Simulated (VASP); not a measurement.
# Si (a cell with a defect) in VASP: relaxation of the atoms with PBE

Aim: the relaxation of the atoms of Si (a cell with a defect) with PBE.

All numbers are computed with VASP 6.6.1; they aren't measurements. Logs are shortened: lines on timing, memory, paths and dates and some standing lists are left out, and cuts for length are marked.

### 1 The cell of the first run

The cell holds a defect, 17 atoms: a = 7.679 Å, b = 7.679 Å, c = 7.679 Å, α = 60.00°, β = 60.00°, γ = 60.00°.

### 2 Relaxation of the atoms, PBE

The input, INCAR:

```
  PREC = Accurate
  ENCUT = 520
  EDIFF = 1E-6
  ISMEAR = 0
  SIGMA = 0.05
  LREAL = Auto
  LASPH = T
  NELM = 100
  ALGO = Normal
  ISIF = 2
  LWAVE = F
  LCHARG = F
  GGA = PE
  IBRION = 2
  NSW = 80
  EDIFFG = -0.03
```

The input, KPOINTS:

```
Automatic mesh
0
Gamma
  2 2 2
```

The input, POSCAR:

```
Si
1.0
    0.0000000000      5.4300000000      5.4300000000
    5.4300000000      0.0000000000      5.4300000000
    5.4300000000      5.4300000000      0.0000000000
Si
17
Direct
    0.0000000000      0.0000000000      0.0000000000
    0.1250000000      0.1250000000      0.1250000000
    0.0000000000      0.0000000000      0.5000000000
    0.1250000000      0.1250000000      0.6250000000
    0.0000000000      0.5000000000      0.0000000000
    0.1250000000      0.6250000000      0.1250000000
    0.0000000000      0.5000000000      0.5000000000
    0.1250000000      0.6250000000      0.6250000000
    0.5000000000      0.0000000000      0.0000000000
    0.6250000000      0.1250000000      0.1250000000
    0.5000000000      0.0000000000      0.5000000000
    0.6250000000      0.1250000000      0.6250000000
    0.5000000000      0.5000000000      0.0000000000
    0.6250000000      0.6250000000      0.1250000000
    0.5000000000      0.5000000000      0.5000000000
    0.6250000000      0.6250000000      0.6250000000
    0.7526527000      0.2520399000      0.7427894000
```

Potentials or basis: VASP PAW PBE potentials, release 64 (Si).

Run with:

```sh
$ cat potpaw_PBE.64/Si/POTCAR > POTCAR
$ mpirun -np 1 vasp_std > vasp.out
```

OUTCAR:

```text
PREC = Accurate
   ENCUT = 520
   EDIFF = 1E-6
   ISMEAR = 0
   LREAL = Auto
   LASPH = T
   NELM = 100
   ISIF = 2
   GGA = PE
   IBRION = 2
   NSW = 80
   EDIFFG = -0.03

 ion  position               nearest neighbor table
   1  0.000  0.000  0.000-   2 2.35   4 2.35   6 2.35  10 2.35  17 2.74
   2  0.125  0.125  0.125-   1 2.35   3 2.35   5 2.35   9 2.35
   3  0.000  0.000  0.500-   2 2.35   4 2.35   8 2.35  12 2.35  17 2.69
   4  0.125  0.125  0.625-  17 2.34   3 2.35   7 2.35  11 2.35   1 2.35
   5  0.000  0.500  0.000-   2 2.35   6 2.35   8 2.35  14 2.35
   6  0.125  0.625  0.125-   1 2.35   5 2.35   7 2.35  13 2.35
   7  0.000  0.500  0.500-   4 2.35   6 2.35   8 2.35  16 2.35  17 2.69
   8  0.125  0.625  0.625-   3 2.35   5 2.35   7 2.35  15 2.35
   9  0.500  0.000  0.000-   2 2.35  10 2.35  12 2.35  14 2.35  17 2.74
  10  0.625  0.125  0.125-   1 2.35   9 2.35  11 2.35  13 2.35  17 2.40
  11  0.500  0.000  0.500-   4 2.35  10 2.35  12 2.35  16 2.35
  12  0.625  0.125  0.625-  17 2.34   9 2.35  11 2.35  15 2.35   3 2.35
  13  0.500  0.500  0.000-   6 2.35  10 2.35  14 2.35  16 2.35  17 2.74
  14  0.625  0.625  0.125-   5 2.35   9 2.35  13 2.35  15 2.35
  15  0.500  0.500  0.500-   8 2.35  12 2.35  14 2.35  16 2.35  17 2.69
  16  0.625  0.625  0.625-  17 2.34  11 2.35  13 2.35  15 2.35   7 2.35
  17  0.753  0.252  0.743-   4 2.34  12 2.34  16 2.34  10 2.40   3 2.69   7 2.69  15 2.69   1 2.74
                             9 2.74  13 2.74

  LATTYP: Found a face centered cubic cell.
 ALAT       =    10.8600000000

  Lattice vectors:

 A1 = (   0.0000000000,   5.4300000000,   5.4300000000)
 A2 = (   5.4300000000,   0.0000000000,   5.4300000000)
 A3 = (   5.4300000000,   5.4300000000,   0.0000000000)

Analysis of symmetry for initial positions (statically):
=====================================================================
 Subroutine PRICEL returns:
 Original cell was already a primitive cell.

 Routine SETGRP: Setting up the symmetry group for a
 face centered cubic supercell.

 Subroutine GETGRP returns: Found  1 space group operations
 (whereof  1 operations were pure point group operations)
 out of a pool of 48 trial point group operations.

The static configuration has the point symmetry C_1 .

Analysis of symmetry for dynamics (positions and initial velocities):
=====================================================================
 Subroutine PRICEL returns:
 Original cell was already a primitive cell.

 Routine SETGRP: Setting up the symmetry group for a
 face centered cubic supercell.

 Subroutine GETGRP returns: Found  1 space group operations
 (whereof  1 operations were pure point group operations)
 out of a pool of 48 trial point group operations.

The dynamic configuration has the point symmetry C_1 .

 Subroutine INISYM returns: Found  1 space group operations
 (whereof  1 operations are pure point group operations),
 and found     1 'primitive' translations
[... 104 lines left out ...]
   LSORBIT =      F    spin-orbit coupling
   LASPH  =      T    aspherical Exc in radial PAW
   ENCUT  =  520.0 eV  38.22 Ry    6.18 a.u.  14.28 14.28 14.28*2*pi/ulx,y,z
   NELM   =    100;   NELMIN=  2; NELMDL= -5     # of ELM steps
   EDIFF  = 0.1E-05   stopping-criterion for ELM
   LREAL  =      T    real-space projection
   EDIFFG = -.3E-01   stopping-criterion for IOM
   NSW    =     80    number of steps for IOM
   IBRION =      2    ionic relax: 0-MD 1-quasi-New 2-CG
   NFREE  =      1    steps in history (QN), initial steepest desc. (CG)
   ISIF   =      2    stress and relaxation
   ISYM   =      2    0-nonsym 1-usesym 2-fastsym
   POTIM  = 0.5000    time-step for ionic-motion
   TEBEG  =    0.0;   TEEND  =   0.0 temperature during run
   PSTRESS=    0.0 pullay stress
   NELECT =      68.0000    total number of electrons
   NUPDOWN=      -1.0000    fix difference up-down
   EMIN   =  10.00;   EMAX   =-10.00  energy-range for DOS
   EFERMI =   0.00;   METHOD = LEGACY
   ISMEAR =     0;   SIGMA  =   0.05  broadening in eV -4-tet -1-fermi 0-gaus
   EFERMI_NEDOS =   21; number of points for ismear=-14 and -15
   IALGO  =     38    algorithm
   IMIX   =      4    mixing-type and parameters
     AMIX     =   0.40;   BMIX     =  1.00
     AMIX_MAG =   1.60;   BMIX_MAG =  1.00
  volume/ion in A,a.u.               =      18.84       127.11
  Fermi-wavevector in a.u.,A,eV,Ry     =   0.976715  1.845724 12.979587  0.953973
  Thomas-Fermi vector in A             =   2.107356
   LORBIT       =      0    0 simple, 1 ext, 2 COOP (PROOUT), +10 PAW based schemes
   GGA     = PE    functional components
   LHFCALC =     F    Hartree Fock is set to
   AEXX    =    0.0000 exact exchange contribution
   IVDW    =     0    specifies the selected vdW correction
   LEPSILON=     F    determine dielectric tensor
   LRPA    =     F    only Hartree local field effects (RPA)
 conjugate gradient relaxation of ions
 non-spin polarized calculation
 Gauss-broadening in eV      SIGMA  =   0.05
  energy-cutoff  :      520.00
  volume of cell :      320.21
 maximum number of plane-waves:      8646
 NGX is ok and might be reduce to    60
   NGX = 29   NGY = 29   NGZ = 29

--------------------------------------- Ionic step        1  -------------------------------------------

 number of electron      68.0000003 magnetization

 Free energy of the ion-electron system (eV)
  ---------------------------------------------------
  ext. energy  EPLUGINS =         0.00000000
  ---------------------------------------------------
  free energy    TOTEN  =       -87.86803421 eV

  energy without entropy =      -87.85839272  energy(sigma->0) =      -87.86321347

------------------------ aborting loop because EDIFF is reached ----------------------------------------

  FORCE on cell =-STRESS in cart. coord.  units (eV):
  Direction    XX          YY          ZZ          XY          YZ          ZX
  --------------------------------------------------------------------------------------
  -------------------------------------------------------------------------------------
  Total       11.6547010     11.6540803     11.6542860     -0.3151331      0.3491005      0.3055597
  in kB       58.3152622     58.3121566     58.3131861     -1.5767945      1.7467532      1.5288932
  external PRESSURE =      58.3135350 kB  Pullay stress =       0.0000000 kB
[... 242 lines left out ...]
--------------------------------------- Ionic step        6  -------------------------------------------

 number of electron      68.0000001 magnetization

 Free energy of the ion-electron system (eV)
  ---------------------------------------------------
  ext. energy  EPLUGINS =         0.00000000
  ---------------------------------------------------
  free energy    TOTEN  =       -87.99570731 eV

  energy without entropy =      -87.98575081  energy(sigma->0) =      -87.99072906

 E-fermi :   6.9103     XC(G=0):  -9.6743

 val. band max:        6.6776353411   @ k =   0.0000   0.0000   0.0000
 cond. band min:       6.9260480169   @ k =   0.5000   0.0000   0.5000
 fundamental gap:      0.2484126758
 Fermi energy:         6.9103259173

 k-point     1 :       0.0000    0.0000    0.0000
  band No.  band energies     occupation
      1      -6.3190      2.00000
      2      -3.7741      2.00000
      3      -3.6288      2.00000
      4      -3.6287      2.00000
      5      -3.6264      2.00000
      6      -2.8071      2.00000
[... 401 lines left out ...]
  FREE ENERGIE OF THE ION-ELECTRON SYSTEM (eV)
  ---------------------------------------------------
  free  energy   TOTEN  =       -87.9957073100 eV

  energy  without entropy=      -87.9857508059  energy(sigma->0) =      -87.99072906

 reached required accuracy - stopping structural energy minimisation
```

OSZICAR:

```text
N       E                     dE             d eps       ncg     rms          rms(c)
DAV:   1     0.189290961682E+03    0.18929E+03   -0.26798E+04   688   0.132E+03
DAV:   2    -0.716306597542E+02   -0.26092E+03   -0.25123E+03   819   0.189E+02
DAV:   3    -0.891061334824E+02   -0.17475E+02   -0.17184E+02   872   0.429E+01
[... 43 lines left out ...]
DAV:   1    -0.879956471583E+02   -0.44779E-03   -0.14372E-02   702   0.460E-01    0.638E-02
DAV:   2    -0.879957178555E+02   -0.70697E-04   -0.94449E-04   808   0.120E-01    0.218E-02
DAV:   3    -0.879957080961E+02    0.97594E-05   -0.33241E-05   781   0.246E-02    0.118E-02
DAV:   4    -0.879957071378E+02    0.95825E-06   -0.11676E-05   800   0.116E-02    0.420E-03
DAV:   5    -0.879957073100E+02   -0.17213E-06   -0.98730E-07   425   0.422E-03
   6 F= -.87995707E+02 E0= -.87990729E+02  d E =-.508332E-03
```

CONTCAR:

```text
Si
   1.00000000000000
     0.0000000000000000    5.4299999999999997    5.4299999999999997
     5.4299999999999997    0.0000000000000000    5.4299999999999997
     5.4299999999999997    5.4299999999999997    0.0000000000000000
  Si
    17
Direct
     0.0030927886023215    0.9970330990901778    0.0028365515820702
     0.1246385802596104    0.1263053709220142    0.1244195197274665
     0.0030935686359532    0.9969425814703138    0.4968746311623259
     0.1320218182326723    0.1226153606838386    0.6227527041511517
     0.9999678556316386    0.4999730696437654    0.0000898484042030
     0.1246439414233833    0.6246330493692176    0.1244257982167908
[... 9 lines left out ...]
     0.6226580791988409    0.6318795357177112    0.6228029684707607
     0.7509085730649413    0.2507093762079055    0.7475176965616120

  0.00000000E+00  0.00000000E+00  0.00000000E+00
  0.00000000E+00  0.00000000E+00  0.00000000E+00
  0.00000000E+00  0.00000000E+00  0.00000000E+00
  0.00000000E+00  0.00000000E+00  0.00000000E+00
  0.00000000E+00  0.00000000E+00  0.00000000E+00
  0.00000000E+00  0.00000000E+00  0.00000000E+00
[... 9 lines left out ...]
  0.00000000E+00  0.00000000E+00  0.00000000E+00
  0.00000000E+00  0.00000000E+00  0.00000000E+00
```

It took 13 min on 1 thread of Intel Xeon Platinum 8259CL at 2.50GHz (Skylake/Cascade Lake), shared host; peak memory 0.53 GiB.

Results:

* Free energy: -87.9957 eV
* Energy gained by relaxing: 7.5 meV/atom
* Ionic steps: 6
* Pressure after relaxing: 5.3 GPa
* Largest force after relaxing: 0.025 eV/Å
* Band gap on the k mesh: zero (band 34 reaches 6.93 eV, above the bottom of band 35 at 6.68 eV)

Forces on the atoms (eV/Å):
```
Si  -0.008 -0.005  0.008
Si   0.004  0.002 -0.002
Si   0.005  0.002 -0.002
Si  -0.006 -0.005  0.006
Si   0.000  0.000  0.000
Si   0.002  0.002 -0.004
Si   0.001  0.002 -0.005
Si  -0.003 -0.004  0.004
Si  -0.008 -0.008  0.005
Si   0.003  0.003 -0.003
Si   0.006  0.005 -0.006
Si  -0.007 -0.006  0.005
Si  -0.005 -0.007  0.007
Si   0.002  0.005 -0.002
Si   0.002  0.005 -0.002
Si  -0.005 -0.007  0.007
Si   0.016  0.014 -0.014
```

Step by step:
```
step  energy change (eV)  largest force (eV/Å)  pressure (GPa)
   1              0.0000                0.9653            5.83
   2             -0.1239                0.1163            5.35
   3             -0.1245                0.1188            5.33
   4             -0.1270                0.0679            5.33
   5             -0.1272                0.0882            5.33
   6             -0.1277                0.0251            5.34
```

Final structure:
```xyz
17
Lattice="0.0000 5.4300 5.4300 5.4300 0.0000 5.4300 5.4300 5.4300 0.0000" Properties=species:S:1:pos:R:3 pbc="T T T"
Si    5.4293    0.0322    5.4307
Si    1.3614    1.3524    1.3626
Si    8.1114    2.7148    5.4302
Si    4.0473    4.0984    1.3827
Si    2.7153    5.4303    8.1447
Si    4.0674    1.3524    4.0686
Si    5.4298    2.7149    2.7485
Si    6.7929    4.0780    4.0671
Si    5.4293    2.7143    8.1128
Si    1.3746    4.0896    4.0554
Si    2.7081    5.4239    2.7213
Si    4.0475    6.7624    4.0467
Si    2.7471    2.7144    5.4306
Si    4.0674    4.0764    6.7925
Si    5.4298    5.3965    5.4302
Si    6.8129    6.7629    6.8121
Si    5.4204    8.1365    5.4388
```

Caveat: the k points lie up to 0.50 Å⁻¹ apart.
